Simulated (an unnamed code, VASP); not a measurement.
# Cross-check of Hf3C2O2 between VASP and the unnamed code, part 2 of 2

Wanted: the spread between two codes on one cell, functional and k mesh. Of the first pair: The structure shown is the start of the unnamed-code relaxation below; VASP solves that cell, so the two are compared at the walk's first step.

VASP 6.6.1 and the unnamed code.

So far: Starting point; the unnamed code: relaxation, PBE; VASP: single point, PBE, start cell, pair 1.

### 4. Comparison

Known differences besides the potentials themselves: the data sets hold 98 valence electrons in the unnamed code (on its default PAW (the set named soft_2) files) and 50 in VASP; the cutoff is 420 eV in the unnamed code and 520 eV in VASP. Total energies have different zeros and are not compared.

Forces (eV/Å; atoms numbered as in POSCAR):

| atom | unnamed code x, y, z | VASP x, y, z |
| --- | --- | --- |
| O1 | 0.000, 0.000, 0.395 | 0.000, 0.000, 0.198 |
| O2 | 0.000, 0.000, -0.395 | 0.000, 0.000, -0.198 |
| Hf3 | 0.000, 0.000, 4.217 | 0.000, 0.000, 4.363 |
| Hf4 | 0.000, 0.000, 0.000 | 0.000, 0.000, 0.000 |
| Hf5 | 0.000, 0.000, -4.217 | 0.000, 0.000, -4.363 |
| C6 | 0.000, 0.000, -0.282 | 0.000, 0.000, -0.255 |
| C7 | 0.000, 0.000, 0.282 | 0.000, 0.000, 0.255 |

The forces differ by 76 meV/Å r.m.s., which is 5.6 % of the r.m.s. force of 1.350 eV/Å (both taken over all components). Where the cell holds vacuum, a pressure given here is an average over it and none of the material.

### 5. Other set-ups

Further runs change the set-up of one program: the unnamed code's method, potentials or start, or VASP's data sets, cutoff or form of LDA. The table gives that difference for each run.

| run | r.m.s. force difference (meV/Å) |
| --- | --- |
| as above | 76 |
| VASP with the data sets O, Hf_sv and C | 54 |

### 6. The unnamed code: relaxation, PBE

This run makes the geometry at which the two programs are then compared.

The structure compared here is the end of the unnamed-code relaxation.

This is the run of step 2 again, met here at its other cell.

### 7. VASP: single point, PBE, cell relaxed in part, pair 2

The same cell, functional, mesh and smearing now go to VASP, with its own data sets.

Contents of INCAR:

```
SYSTEM = Hf3C2O2
PREC = Accurate
ENCUT = 600
EDIFF = 1E-06
NELM = 120
ISMEAR = -1
SIGMA = 0.05
LREAL = .FALSE.
ALGO = Normal
GGA = PE
NBANDS = 32
LASPH = .TRUE.
LORBIT = 11
LWAVE = .FALSE.
LCHARG = .FALSE.
ISIF = 2
GGA_COMPAT = .FALSE.
KPAR = 2
```

Contents of POSCAR:

```
Hf3C2O2
1.0
    3.2759174925      0.0000000000      0.0000000000
   -1.6379587463      2.8370277692      0.0000000000
    0.0000000000      0.0000000000     21.7000000000
O Hf C
2 3 2
Direct
    0.6666666667      0.3333333333      0.6691440309
    0.6666666667      0.3333333333      0.3308559691
    0.3333333333      0.6666666667      0.6259389225
    0.6666666667      0.3333333333      0.5000000000
    0.0000000000      0.0000000000      0.3740610775
    0.0000000000      0.0000000000      0.5622348088
    0.3333333333      0.6666666667      0.4377651912
```

Contents of KPOINTS:

```
Automatic mesh
0
Gamma
12 12 1
0 0 0
```

Potentials, in the order of the species: O, Hf_pv and C (PBE family, release 64).

Started as:

```bash
$ mpirun -np 2 vasp_std
```

Numbers of over 12 decimals in the logs are rounded to 6 here.

What it wrote:

```text
[... set-up lines as in an earlier step ...]
 entering main loop
       N       E                     dE             d eps       ncg     rms          rms(c)
DAV:   1     0.335844598401E+03    0.33584E+03   -0.28487E+04  1392   0.153E+03
DAV:   2    -0.523904924735E+02   -0.38824E+03   -0.37761E+03  1536   0.363E+02
DAV:   3    -0.832241028748E+02   -0.30834E+02   -0.30262E+02  1480   0.869E+01
DAV:   4    -0.841248465587E+02   -0.90074E+00   -0.89905E+00  1632   0.160E+01
[...]
DAV:  23    -0.716017581701E+02   -0.10006E-04   -0.40479E-07  1064   0.238E-03    0.512E-03
DAV:  24    -0.716017657741E+02   -0.76040E-05   -0.54271E-07  1040   0.180E-03    0.769E-04
DAV:  25    -0.716017665973E+02   -0.82315E-06   -0.77334E-08   976   0.859E-04
   1 F= -.71601767E+02 E0= -.71599102E+02  d E =-.533014E-02
```

Parts of OUTCAR (step 7):

```text
  Total       -1.0071222     -1.0071222     -0.8300110      0.0000000      0.0000000     -0.0000000
  in kB       -8.0008565     -8.0008565     -6.5938363      0.0000000      0.0000000     -0.0000000
  external PRESSURE =      -7.5318497 kB  Pullay stress =       0.0000000 kB

 POSITION                                       TOTAL-FORCE (eV/Angst)
 -----------------------------------------------------------------------------------
      1.63796      0.94568     14.52043         0.000000     -0.000000     -0.175614
      1.63796      0.94568      7.17957        -0.000000     -0.000000      0.175614
     -0.00000      1.89135     13.58287         0.000000     -0.000000      0.094179
      1.63796      0.94568     10.85000         0.000000     -0.000000     -0.000000
      0.00000      0.00000      8.11713         0.000000      0.000000     -0.094179
      0.00000      0.00000     12.20050         0.000000     -0.000000      0.026108
     -0.00000      1.89135      9.49950         0.000000      0.000000     -0.026108
 -----------------------------------------------------------------------------------
    total drift:                               -0.000000      0.000000     -0.000014

  FREE ENERGIE OF THE ION-ELECTRON SYSTEM (eV)
  ---------------------------------------------------
  free  energy   TOTEN  =       -71.6017665973 eV

  energy  without entropy=      -71.5964364532  energy(sigma->0) =      -71.59910153

[... 1 part as in an earlier step ...]

[... 2 further parts left out ...]
[key lines of the parts left out:]
E-fermi :  -0.6034
```

### 8. Side by side

What differs besides the data sets and the points named for the pairs above, as far as they apply: the data sets hold 98 valence electrons in the unnamed code (on its default PAW (the set named soft_2) files) and 50 in VASP; the cutoff is 420 eV in the unnamed code and 600 eV in VASP; the unnamed code's pressure holds a Pulay correction, VASP's none. Total energies have different zeros and are not compared.

The two programs side by side:

| quantity | unnamed code | VASP | difference |
| --- | --- | --- | --- |
| pressure (GPa) | 0.02 | -0.75 | +0.77 |

Forces (eV/Å; atoms numbered as in POSCAR):

| atom | unnamed code x, y, z | VASP x, y, z |
| --- | --- | --- |
| O1 | 0.000, 0.000, 0.001 | 0.000, 0.000, -0.176 |
| O2 | 0.000, 0.000, -0.001 | 0.000, 0.000, 0.176 |
| Hf3 | 0.000, 0.000, -0.002 | 0.000, 0.000, 0.094 |
| Hf4 | 0.000, 0.000, 0.000 | 0.000, 0.000, 0.000 |
| Hf5 | 0.000, 0.000, 0.002 | 0.000, 0.000, -0.094 |
| C6 | 0.000, 0.000, 0.002 | 0.000, 0.000, 0.026 |
| C7 | 0.000, 0.000, -0.002 | 0.000, 0.000, -0.026 |

The forces differ by 62 meV/Å r.m.s., where the r.m.s. force is 0.001 eV/Å in the unnamed code and 0.062 eV/Å in VASP: the atoms lie near their places of rest in the unnamed code, so a percentage would say little (all taken over all components). Where the cell holds vacuum, a pressure given here is an average over it and none of the material.

### 9. Summary of results

| Property | Result |
| --- | --- |
| r.m.s. force difference (single point, PBE, start cell, pair 1) | 5.6 % of the r.m.s. force |
| r.m.s. force difference (single point, PBE, cell relaxed in part, pair 2) | 62 meV/Å |
| difference in pressure (single point, PBE, cell relaxed in part, pair 2) | 0.77 GPa |

What this shows: The r.m.s. force difference is 62 meV/Å (single point, PBE, cell relaxed in part, pair 2), beyond the 12 meV/Å picked in this series as the mark of a large difference. The data sets hold unlike numbers of valence electrons (98 in the unnamed code and 50 in VASP), so part of the differences may come from the potentials. Single point, PBE, start cell, pair 1, VASP with the data sets O, Hf_sv and C: r.m.s. force difference goes from 76 to 54 meV/Å. What causes the difference of the single point, PBE, cell relaxed in part, pair 2 pair stays open here. Such differences can come from data sets, numerical settings and the points named under the comparisons, not from the functional's error against experiment.

[Lines on the potential files, build, host, timing and source positions are cut from VASP's logs without a mark.]

[Logs are printed without paths, hosts, clocks, repeated set-up lines and the standing remarks that a program may print on its own settings, such as how far it seeks lower states.]

[Hosts, paths, dates, database ids (printed as entryN), source tags and the programs' standing remarks are cut or masked in the printed files.]

[VASP runs that did not converge can be left out without a line of their own.]
